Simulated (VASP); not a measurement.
# AlGa3N4 (P1) in VASP: single point with HSE06

Aim: the single point of AlGa3N4 with HSE06.

Everything below comes from runs of VASP 6.6.1. Logs are shortened: lines on timing, memory, paths and dates and some standing lists are left out, and cuts for length are marked.

## Step 1: The cell of the first run

The typed cell holds 72 atoms: a = 9.509 Å, b = 9.509 Å, c = 10.268 Å, α = 90.00°, β = 90.00°, γ = 120.00°.

## Step 2: Single point, HSE06

POSCAR reads:

```
AlGa3N4
1.0
    9.5094000000      0.0000000000      0.0000000000
   -4.7547000000      8.2353819747      0.0000000000
    0.0000000000      0.0000000000     10.2684000000
Ga N Al
27 36 9
Direct
    0.0017462176      0.0020954468      0.0010504589
    0.0014303472      0.0015955193      0.4991310197
    0.9993528061      0.3363644666      0.0004410683
    0.1087391558      0.5546395402      0.2485151105
    0.0017421335      0.3377370753      0.4964859860
    0.9962924363      0.6649824189      0.9973707584
    0.9940269961      0.6639284541      0.5025511079
    0.1144865181      0.8901012670      0.7490892892
    0.3336546976      0.9980705380      0.5020340260
    0.4452940889      0.2220139666      0.7490486127
    0.3367084171      0.3325918725      0.9994059028
    0.3364516502      0.3355890601      0.5021374338
    0.4506344502      0.5595504764      0.7518611425
    0.3295724574      0.6664124881      0.9988680254
    0.4416672756      0.8861701145      0.2500671463
    0.4464976341      0.8916165032      0.7488201246
    0.6703831754      0.0034087094      0.0017789197
    0.7793544179      0.2224314045      0.2483542656
    0.6678548612      0.0037758779      0.5026010614
    0.7824100299      0.2205695132      0.7534757503
    0.6657333249      0.3330356600      0.9982659396
    0.6650460904      0.3326395026      0.4968542051
    0.7755586497      0.5548822049      0.7488782655
    0.6655376810      0.6664890589      0.0015702954
    0.7763318726      0.8864695018      0.2494249179
    0.6667555954      0.6609402553      0.5028348802
    0.7771846691      0.8896484293      0.7487565176
    0.1109742059      0.2250830615      0.0612685480
    0.9967834000      0.0015693922      0.3097534645
    0.1095031941      0.2244362430      0.5612926637
    0.0029699582      0.0046896818      0.8099536575
    0.1048222459      0.5522979089      0.0610836024
    0.9988188681      0.3345575822      0.3116269166
    0.1102794098      0.5547782781      0.5620070714
    0.9995349352      0.3349600968      0.8101869924
    0.1108343095      0.8875938028      0.0592005217
    0.9968075218      0.6645989057      0.3102339841
    0.1114639077      0.8886774128      0.5630553946
    0.0017203102      0.6703056142      0.8080520216
    0.4471225606      0.2227241197      0.0603048377
    0.3306819547      0.9988272974      0.3126936926
    0.4448498594      0.2193664755      0.5590148381
    0.3317709411      0.0000154634      0.8129206045
    0.4457014474      0.5582452827      0.0622503070
    0.3344130892      0.3368087267      0.3138086896
    0.4497660330      0.5621435946      0.5605455904
    0.3356291475      0.3356929680      0.8078878361
    0.4442980531      0.8888229574      0.0657540408
    0.3317730980      0.6665204619      0.3103813566
    0.4409127149      0.8882329369      0.5624098658
    0.3369414965      0.6696812792      0.8101281065
    0.7806712814      0.2251466406      0.0577516950
    0.6683018125      0.9981553668      0.3127260842
    0.7752895668      0.2258108052      0.5634543414
    0.6685102979      0.0034906988      0.8110860023
    0.7768243303      0.5557081654      0.0631966395
    0.6676888803      0.3326046990      0.3096280286
    0.7794948869      0.5581740963      0.5617141010
    0.6647693071      0.3315655082      0.8123388142
    0.7816940706      0.8961005742      0.0606636964
    0.6681393089      0.6656489051      0.3106762627
    0.7800553086      0.8880900297      0.5571821341
    0.6642234231      0.6656920837      0.8109396979
    0.1110568283      0.2221640392      0.2481353605
    0.1106167472      0.2239521243      0.7472642490
    0.1068284561      0.5521435155      0.7499254857
    0.1093137219      0.8893166997      0.2537653504
    0.3371884638      0.0010480648      0.0005474776
    0.4466678496      0.2270271662      0.2481951376
    0.4439629225      0.5523440589      0.2490926913
    0.3323115784      0.6655690597      0.5002604970
    0.7748807407      0.5534953347      0.2491488592
```

INCAR.step1 reads:

```
SYSTEM = AlGa3N4
ALGO = Normal
EDIFF = 1E-5
ENCUT = 520
GGA = PE
ISIF = 2
ISMEAR = 0
LASPH = .TRUE.
LREAL = Auto
LUSENCCL = .FALSE.
LWAVE = .TRUE.
NBANDS = 321
NELM = 100
PREC = Accurate
SIGMA = 0.05
```

INCAR.step2 reads:

```
SYSTEM = AlGa3N4
ALGO = Normal
EDIFF = 1E-6
ENCUT = 520
GGA = PE
HFSCREEN = 0.2079
ISIF = 2
ISMEAR = 0
ISTART = 1
LASPH = .TRUE.
LCHARG = .TRUE.
LELF = .TRUE.
LHFCALC = .TRUE.
LREAL = Auto
LUSENCCL = .FALSE.
LVHAR = .TRUE.
LWAVE = .FALSE.
NBANDS = 321
NELM = 100
PREC = Accurate
PRECFOCK = Fast
SIGMA = 0.05
```

KPOINTS reads:

```
k-points
0
G
  1 1 1
  0 0 0
```

Potentials or basis: VASP PAW PBE potentials, release 64 (Ga_d, N, Al).

Started as:

```console
$ cat potpaw_PBE.64/Ga_d/POTCAR potpaw_PBE.64/N/POTCAR potpaw_PBE.64/Al/POTCAR > POTCAR
$ cp INCAR.step1 INCAR
$ mpirun -np 1 vasp_gam > vasp.out
$ cp INCAR.step2 INCAR
$ mpirun -np 1 vasp_gam > vasp.out
```

OUTCAR:

```text
SYSTEM = AlGa3N4
   EDIFF = 1E-6
   ENCUT = 520
   GGA = PE
   HFSCREEN = 0.2079
   ISIF = 2
   ISMEAR = 0
   ISTART = 1
   LASPH = .TRUE.
   LHFCALC = .TRUE.
   LREAL = Auto
   NELM = 100
   PREC = Accurate
   PRECFOCK = Fast

 ion  position               nearest neighbor table
   1  0.002  0.002  0.001-  60 1.91  36 1.94  28 1.94  31 1.96  64 3.12
   2  0.001  0.002  0.499-  62 1.92  30 1.94  29 1.95  38 1.95  67 3.10  65 3.14
   3  0.999  0.336  0.000-  32 1.88  52 1.89  28 1.94  35 1.95  66 3.13
   4  0.109  0.555  0.249-  33 1.92  32 1.92  37 1.93  49 1.94
   5  0.002  0.338  0.496-  33 1.90  34 1.91  30 1.94  54 1.99  71 3.13
   6  0.996  0.665  0.997-  56 1.93  32 1.94  36 1.94  39 1.94  66 3.14
   7  0.994  0.664  0.503-  58 1.87  38 1.95  34 1.95  37 1.97  66 3.14
   8  0.114  0.890  0.749-  43 1.91  39 1.91  38 1.91  31 1.96
   9  0.334  0.998  0.502-  50 1.89  42 1.91  38 1.93  41 1.94
  10  0.445  0.222  0.749-  59 1.92  47 1.94  43 1.94  42 1.95
  11  0.337  0.333  0.999-  40 1.92  28 1.97  47 1.97  44 1.97  69 3.11  70 3.14
  12  0.336  0.336  0.502-  45 1.93  42 1.94  46 1.96  30 1.97  65 3.13
  13  0.451  0.560  0.752-  63 1.86  47 1.93  51 1.94  46 1.96
  14  0.330  0.666  0.999-  51 1.94  48 1.96  32 1.96  44 1.96
  15  0.442  0.886  0.250-  48 1.89  49 1.91  41 1.95  53 1.97  68 3.14
  16  0.446  0.892  0.749-  50 1.91  51 1.93  55 1.94  43 1.95
  17  0.670  0.003  0.002-  60 1.90  52 1.91  55 1.96  48 1.97
[... 50 lines left out ...]
  66  0.107  0.552  0.750-  35 1.89  34 1.93  39 1.93  51 1.99  20 3.12   3 3.13   6 3.14  65 3.14
                             7 3.14  71 3.17
  67  0.109  0.889  0.254-  41 1.92  29 1.94  37 1.94  36 2.00   2 3.10  64 3.16  72 3.19  68 3.21
                            69 3.21
  68  0.337  0.001  0.001-  40 1.93  48 1.93  43 1.93  36 1.96  15 3.14  21 3.14  69 3.15  67 3.21

  69  0.447  0.227  0.248-  57 1.93  40 1.93  45 1.95  41 1.99  70 3.11  11 3.11  72 3.11  22 3.12
                            21 3.14  68 3.15  64 3.17  67 3.21
  70  0.444  0.552  0.249-  45 1.90  44 1.92  61 1.95  49 1.97  69 3.11  24 3.13  11 3.14  72 3.14
                            64 3.15  71 3.18
  71  0.332  0.666  0.500-  46 1.92  34 1.94  50 1.94  49 1.95   5 3.13  66 3.17  70 3.18
  72  0.775  0.553  0.249-  56 1.91  61 1.91  57 1.92  37 1.93  69 3.11  22 3.13  24 3.13  70 3.14
                            67 3.19

  LATTYP: Found a hexagonal cell.
 ALAT       =     9.5094000000
 C/A-ratio  =     1.0798157612

  Lattice vectors:

 A1 = (   9.5094000000,   0.0000000000,   0.0000000000)
 A2 = (  -4.7547000000,   8.2353819747,   0.0000000000)
 A3 = (   0.0000000000,   0.0000000000,  10.2684000000)

Analysis of symmetry for initial positions (statically):
=====================================================================
 Subroutine PRICEL returns:
 Original cell was already a primitive cell.
[... 258 lines left out ...]
     AMIX_MAG =   1.60;   BMIX_MAG =  1.00
  volume/ion in A,a.u.               =      11.17        75.37
  Fermi-wavevector in a.u.,A,eV,Ry     =   1.449349  2.738873 28.580574  2.100613
  Thomas-Fermi vector in A             =   2.567086
   LORBIT       =      0    0 simple, 1 ext, 2 COOP (PROOUT), +10 PAW based schemes
   GGA     = PE    functional components
   LHFCALC =     T    Hartree Fock is set to
   PRECFOCK=fast      Normal, Fast or Accurate (Low or Medium for compatibility)
   ENCUT4O =  -1.0   cutoff for four orbital integrals eV
   NKREDX  =     1    reduce k-point grid by
   NKREDY  =     1    reduce k-point grid by
   NKREDZ  =     1    reduce k-point grid by
   AEXX    =    0.2500 exact exchange contribution
   HFSCREEN=    0.2079 screening length (either q_TF or 0.3 A-1)
   HFSCREENC=   0.2079 screening length for correlation (either q_TF or 0.3 A-1)
   ENCUTFOCK=  -1.0 apply spherical cutoff to Coloumb kernel
   IVDW    =     0    specifies the selected vdW correction
   LEPSILON=     F    determine dielectric tensor
   LRPA    =     F    only Hartree local field effects (RPA)
 non-spin polarized calculation
 Gauss-broadening in eV      SIGMA  =   0.05
  energy-cutoff  :      520.00
  volume of cell :      804.15
 maximum number of plane-waves:     10805
 NGX is ok and might be reduce to    70
  NGX = 40; NGY = 40; NGZ = 40

 number of electron     558.0000016 magnetization

 Free energy of the ion-electron system (eV)
  ---------------------------------------------------
  ext. energy  EPLUGINS =         0.00000000
  ---------------------------------------------------
  free energy    TOTEN  =      -550.02955930 eV

  energy without entropy =     -550.02955930  energy(sigma->0) =     -550.02955930

 E-fermi :   5.0662     XC(G=0):  -9.4207

 val. band max:        4.7709623672   @ k =   0.0000   0.0000   0.0000
 cond. band min:       8.5153030767   @ k =   0.0000   0.0000   0.0000
 fundamental gap:      3.7443407095
 Fermi energy:         5.0661810756

 k-point     1 :       0.0000    0.0000    0.0000
  band No.  band energies     occupation
      1     -12.6600      2.00000
      2     -12.3657      2.00000
      3     -12.2211      2.00000
      4     -12.1811      2.00000
      5     -12.1588      2.00000
      6     -12.1160      2.00000
[... 283 lines left out ...]
    290      11.1564      0.00000
    291      11.1679      0.00000
 [bands above 291 left out]

------------------------ aborting loop because EDIFF is reached ----------------------------------------

  FORCE on cell =-STRESS in cart. coord.  units (eV):
  Direction    XX          YY          ZZ          XY          YZ          ZX
  --------------------------------------------------------------------------------------
  -------------------------------------------------------------------------------------
  Total       -0.1233945     -0.7792088     -5.9060715      1.1761441     -1.2380563      0.8222634
  in kB       -0.2458480     -1.5524755    -11.7671054      2.3433192     -2.4666716      1.6382565
  external PRESSURE =      -4.5218097 kB  Pullay stress =       0.0000000 kB

 VOLUME and BASIS-vectors are now :
 -----------------------------------------------------------------------------
  energy-cutoff  :      520.00
  volume of cell :      804.15
      direct lattice vectors                 reciprocal lattice vectors
     9.509400000  0.000000000  0.000000000     0.105159106  0.060713638 -0.000000000
    -4.754700000  8.235381975  0.000000000     0.000000000  0.121427276  0.000000000
     0.000000000  0.000000000 10.268400000     0.000000000 -0.000000000  0.097386156

 POSITION                                       TOTAL-FORCE (eV/Angst)
 -----------------------------------------------------------------------------------
      0.00664      0.01726      0.01079         0.261336     -0.010567     -0.420658
      0.00602      0.01314      5.12528        -0.003371     -0.012578      0.069307
      7.90393      2.77009      0.00453         0.551967     -0.432854     -0.367218
     -1.60310      4.56767      2.55185        -0.003766      0.351831      0.351517
     -1.58927      2.78139      5.09812        -0.342411     -0.554683      0.631481
      6.31235      5.47638     10.24140         0.052493      0.470896      0.201317
[... 64 lines left out ...]
     -0.00450      5.48122      5.13687        -0.081569      0.298818     -0.018481
      4.73695      4.55825      2.55836         0.396203      0.352604      0.265836
 -----------------------------------------------------------------------------------
    total drift:                                0.004937     -0.004651     -0.069050

  FREE ENERGIE OF THE ION-ELECTRON SYSTEM (eV)
  ---------------------------------------------------
  free  energy   TOTEN  =      -550.0295592957 eV

  energy  without entropy=     -550.0295592957  energy(sigma->0) =     -550.02955930
```

Run time: 7.1 min. Hardware: 1 × NVIDIA H100 80GB with 1 thread of Intel Xeon Platinum 8481C at 2.70GHz (Sapphire Rapids), shared host; peak memory 1.6 GiB.

What came out:

| Item | Value |
| --- | --- |
| Free energy | -550.0296 eV |
| Pressure | -0.5 GPa |
| Largest force | 1.646 eV/Å |
| Band gap on the k mesh | 3.74 eV |

Forces on the atoms (eV/Å):
```
Ga   0.261 -0.011 -0.421
Ga  -0.003 -0.013  0.069
Ga   0.552 -0.433 -0.367
Ga  -0.004  0.352  0.352
Ga  -0.342 -0.555  0.631
Ga   0.052  0.471  0.201
Ga   1.110  0.634 -0.631
Ga  -0.681  0.261  0.318
Ga  -0.414 -0.020 -0.527
Ga  -0.108 -0.094  0.000
Ga  -0.676  0.309 -0.282
Ga  -0.359 -0.083  0.115
Ga  -1.055 -0.477 -0.426
Ga   0.286  0.121  0.201
Ga   0.177  0.459  0.665
Ga  -0.222 -0.111  0.359
Ga  -0.490 -0.399 -0.196
Ga  -0.118 -0.442  0.106
Ga   0.111 -0.430 -0.345
Ga  -1.105  0.569 -0.660
Ga   0.260  0.350  0.188
Ga   0.213  0.075  0.395
Ga   0.336 -0.038  0.449
Ga   0.144  0.565 -0.080
Ga  -0.104  0.117  0.211
Ga  -0.429  1.287 -0.931
Ga   0.510  0.128 -0.072
N    0.479  0.140  0.802
N    1.419  0.483 -0.537
N    0.431  0.096  0.578
N   -0.196  0.432 -0.274
N    0.417  0.723 -0.256
N    1.051 -0.598 -0.851
N    0.650  0.678  0.503
N    1.253  0.503 -0.293
N    0.798  0.644  0.952
N   -0.783  0.586 -0.259
N   -0.180  0.003 -0.556
N    0.506 -1.238 -0.063
N   -0.296 -0.930  0.819
N   -0.614  0.847 -0.903
N   -0.356  0.564  0.302
N    0.649  0.248  0.807
N   -0.234 -0.489  0.628
N    0.131 -0.529 -1.491
N   -1.076 -0.486 -0.017
N   -0.848 -0.552 -0.002
N   -0.490  0.523 -1.369
N    0.889 -0.875  0.715
N    0.791 -0.895 -0.509
N   -1.166 -0.756 -0.191
N   -0.467 -0.166  0.508
N   -0.627  0.341 -0.214
N    0.712 -0.123 -0.179
N    0.057 -0.690  0.203
N   -0.145 -0.161  0.365
N   -1.009  0.446 -0.791
N   -0.280 -1.114  0.158
N    0.383  0.294 -0.378
N    0.026 -0.992 -0.020
N   -0.271 -1.194 -0.585
N   -0.469  0.035  0.661
N    0.884  0.636  0.362
Al  -0.177  0.175  0.508
Al   0.268  0.028  0.479
Al   0.425  0.750 -0.045
Al   0.088 -0.233 -0.482
Al  -0.558 -0.418  0.239
Al  -0.009 -0.812  0.638
Al  -0.276  0.833  0.466
Al  -0.082  0.299 -0.018
Al   0.396  0.353  0.266
```

Stress tensor (GPa, compression positive):
```
-0.02  0.23  0.16
 0.23 -0.16 -0.25
 0.16 -0.25 -1.18
```

Caveat: the k points lie up to 0.76 Å⁻¹ apart; the PAW data sets were made with another functional, which shifts forces and pressure a little.
